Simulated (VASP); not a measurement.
These are PBEsol GGA with spin-orbit coupling, VASP's PBE PAW potentials (set 64) (plane waves; VASP 6.6.1) values and carry that method's errors.

VASP ran on this input.

### INCAR
```
# general
SYSTEM       =HgTe
PREC         =Accurate
ENCUT        =300
LREAL        =.FALSE.
LASPH        =.TRUE.

# electronic loop
EDIFF        =1E-6
NELM         =100
ALGO         =Normal
LMAXMIX      =6

# smearing
ISMEAR       =-1
SIGMA        =0.01

# functional
GGA          =PS
GGA_COMPAT   =.FALSE.

# spin
MAGMOM       =0.0 0.0 0.0 0.0 0.0 0.0 0.0 0.0 0.0 0.0 0.0 0.0 0.0 0.0 0.0 0.0 0.0 0.0
LSORBIT      =.TRUE.
LNONCOLLINEAR=.TRUE.

# ions
ISIF         =2

# output
LWAVE        =.FALSE.
LCHARG       =.FALSE.
LORBIT       =11
```

### KPOINTS
```
Regular mesh
0
gamma
  5 5 2
```

POSCAR:
```
HgTe
10.2289820
  0.4480140839   0.0000000000   0.0000000000
 -0.2240070420   0.3879915910   0.0000000000
  0.0000000000   0.0000000000   1.0000000000
Hg Te
3 3
direct
  0.6883200000   0.6883200000   0.0000000000
  0.3116800000   0.0000000000   0.6666670000
  0.0000000000   0.3116800000   0.3333330000
  0.5137200000   0.5137200000   0.5000000000
  0.4862800000   0.0000000000   0.1666670000
  0.0000000000   0.4862800000   0.8333330000
```

POTCAR, in this order: Hg Te (PBE.64 set). Program: vasp_ncl.

The resulting files:

### OSZICAR
```
       N       E                     dE             d eps       ncg     rms          rms(c)
DAV:   1     0.270365598952E+03    0.27037E+03   -0.17645E+04  1792   0.958E+02
DAV:   2     0.198381266696E+01   -0.26838E+03   -0.25962E+03  2024   0.272E+02
DAV:   3    -0.144688415758E+02   -0.16453E+02   -0.16262E+02  2048   0.664E+01
DAV:   4    -0.147601553693E+02   -0.29131E+00   -0.29077E+00  2104   0.799E+00
DAV:   5    -0.147638022224E+02   -0.36469E-02   -0.36464E-02  2056   0.940E-01    0.166E+01
DAV:   6    -0.139737334182E+02    0.79007E+00   -0.22493E+00  2032   0.140E+01    0.126E+01
DAV:   7    -0.139549987907E+02    0.18735E-01   -0.61598E-01  1952   0.352E+00    0.619E+00
DAV:   8    -0.139452865115E+02    0.97123E-02   -0.27445E-02  2024   0.125E+00    0.171E+00
DAV:   9    -0.139430124890E+02    0.22740E-02   -0.45109E-03  1920   0.455E-01    0.918E-01
DAV:  10    -0.139428381586E+02    0.17433E-03   -0.22825E-03  1960   0.197E-01    0.375E-01
DAV:  11    -0.139428561750E+02   -0.18016E-04   -0.92317E-05  2072   0.474E-02    0.539E-02
DAV:  12    -0.139428588857E+02   -0.27107E-05   -0.26541E-05  1928   0.444E-02    0.194E-02
DAV:  13    -0.139428595505E+02   -0.66478E-06   -0.40532E-06  1672   0.959E-03
   1 F= -.13942860E+02 E0= -.13942860E+02  d E =-.971810E-11  mag=     0.0000     0.0000    -0.0000
```

**OUTCAR**
```
------------------------ aborting loop because EDIFF is reached ----------------------------------------
  FORCE on cell =-STRESS in cart. coord.  units (eV):
  Direction    XX          YY          ZZ          XY          YZ          ZX
  --------------------------------------------------------------------------------------
  Total        0.3812337      0.3812337      0.5572083      0.0000000      0.0000000      0.0000000
  in kB        3.2831495      3.2831497      4.7986267      0.0000000      0.0000000      0.0000000
  external PRESSURE =       3.7883086 kB  Pullay stress =       0.0000000 kB
  volume of cell :      186.04
      direct lattice vectors                 reciprocal lattice vectors
     4.582728000  0.000000000  0.000000000     0.218210638  0.125983966  0.000000000
    -2.291364000  3.968759000  0.000000000     0.000000000  0.251967933  0.000000000
     0.000000000  0.000000000 10.228982000     0.000000000  0.000000000  0.097761439
 POSITION                                       TOTAL-FORCE (eV/Angst)
 -----------------------------------------------------------------------------------
      1.57719      2.73178      0.00000        -0.040221     -0.069665      0.000000
      1.42834      0.00000      6.81932         0.080443      0.000000     -0.000000
     -0.71417      1.23698      3.40966        -0.040221      0.069665      0.000000
      1.17712      2.03883      5.11449         0.182948      0.316875      0.000000
      2.22849      0.00000      1.70483        -0.365896      0.000000      0.000000
     -1.11424      1.92993      8.52415         0.182948     -0.316875      0.000000
 -----------------------------------------------------------------------------------
    total drift:                                0.000514      0.000891     -0.000000
  FREE ENERGIE OF THE ION-ELECTRON SYSTEM (eV)
  ---------------------------------------------------
  free  energy   TOTEN  =       -13.9428595505 eV

  energy  without entropy=      -13.9428595505  energy(sigma->0) =      -13.94285955

 total charge

# of ion       s       p       d       tot
------------------------------------------
    1        0.819   0.355   9.314  10.489
    2        0.819   0.355   9.314  10.489
    3        0.819   0.355   9.314  10.489
    4        1.389   1.935   0.034   3.358
    5        1.389   1.935   0.034   3.358
    6        1.389   1.935   0.034   3.358
--------------------------------------------------
tot          6.626   6.870  28.045  41.541

 magnetization (x)

# of ion       s       p       d       tot
------------------------------------------
    1       -0.000   0.000   0.000   0.000
    2        0.000  -0.000  -0.000  -0.000
    3       -0.000   0.000   0.000   0.000
    4       -0.000  -0.000  -0.000  -0.000
    5        0.000   0.000   0.000   0.000
    6       -0.000  -0.000  -0.000  -0.000
--------------------------------------------------
tot         -0.000  -0.000  -0.000  -0.000

 magnetization (y)

# of ion       s       p       d       tot
------------------------------------------
    1       -0.000   0.000   0.000   0.000
    2       -0.000  -0.000   0.000  -0.000
    3        0.000  -0.000  -0.000  -0.000
    4       -0.000  -0.000  -0.000  -0.000
    5       -0.000  -0.000   0.000  -0.000
    6        0.000   0.000   0.000   0.000
--------------------------------------------------
tot         -0.000  -0.000   0.000  -0.000

 magnetization (z)

# of ion       s       p       d       tot
------------------------------------------
    1        0.000  -0.000  -0.000  -0.000
    2        0.000   0.000   0.000   0.000
    3       -0.000   0.000   0.000  -0.000
    4        0.000   0.000   0.000   0.000
    5       -0.000   0.000   0.000  -0.000
    6        0.000   0.000   0.000   0.000
--------------------------------------------------
tot         -0.000   0.000   0.000  -0.000

 Ion:    1  E_soc:     -0.5725865

 Ion:    2  E_soc:     -0.5725865

 Ion:    3  E_soc:     -0.5725865

 Ion:    4  E_soc:     -0.2166528

 Ion:    5  E_soc:     -0.2166528

 Ion:    6  E_soc:     -0.2166528
```
(Selected blocks of OUTCAR.)

The structure comes from a computed database's HgTe entry: the trigonal, cinnabar-type phase (P3_221), not the zinc-blende phase that HgTe has at ambient pressure. The cell was not relaxed at this level. The small pressure can hold a sizeable Pulay part from the 300 eV cutoff; the zero printed as "Pullay stress" is only the PSTRESS setting, not a measure of it. The run is one of a series of settings (GGA_COMPAT = .FALSE., LNONCOLLINEAR = .TRUE., LSORBIT = .TRUE., MAGMOM = 0.0 0.0 0.0 0.0 0.0 0.0 0.0 0.0 0.0 0.0 0.0 0.0 0.0 0.0 0.0 0.0 0.0 0.0, program vasp_ncl against the base run), some of them coarse on purpose.
